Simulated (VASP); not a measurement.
Si (diamond) is relaxed at rising pressure, each step from the one before. Symmetry mostly holds the structure type, and other phases were not tried. The mesh follows the cell, and a change of mesh leaves a small step in the series.

Here is the system:

```
CELL_PARAMETERS angstrom
      0.00000     2.73421     2.73421
      2.73421     0.00000     2.73421
      2.73421     2.73421     0.00000
ATOMIC_POSITIONS crystal
  Si 0.00000 0.00000 0.00000
  Si 0.25000 0.25000 0.25000
```

Computed with PBE GGA, VASP's PBE PAW potentials (set 64) (plane waves; VASP). Run with 500 eV cut-off, 8×8×8 Γ-centred mesh, Gaussian smearing of 0.050 eV (at 45 GPa first-order Methfessel–Paxton smearing of 0.1 eV), potentials Si.

```json
[
 {"P (GPa)": "0", "V (Å³/atom)": "20.44", "H − H(0) (eV/atom)": "0.000", "space group": "Fd-3m", "k-mesh": "8×8×8"},
 {"P (GPa)": "5", "V (Å³/atom)": "19.44", "H − H(0) (eV/atom)": "0.621", "space group": "Fd-3m", "k-mesh": "9×9×9"},
 {"P (GPa)": "10", "V (Å³/atom)": "18.65", "H − H(0) (eV/atom)": "1.214", "space group": "Fd-3m", "k-mesh": "9×9×9"},
 {"P (GPa)": "20", "V (Å³/atom)": "17.42", "H − H(0) (eV/atom)": "2.337", "space group": "Fd-3m", "k-mesh": "9×9×9"},
 {"P (GPa)": "30", "V (Å³/atom)": "16.49", "H − H(0) (eV/atom)": "3.394", "space group": "Fd-3m", "k-mesh": "9×9×9"},
 {"P (GPa)": "45", "V (Å³/atom)": "15.41", "H − H(0) (eV/atom)": "4.884", "space group": "Fd-3m", "k-mesh": "13×13×13"}
]
```

Pressures at which the relaxation failed are left out.
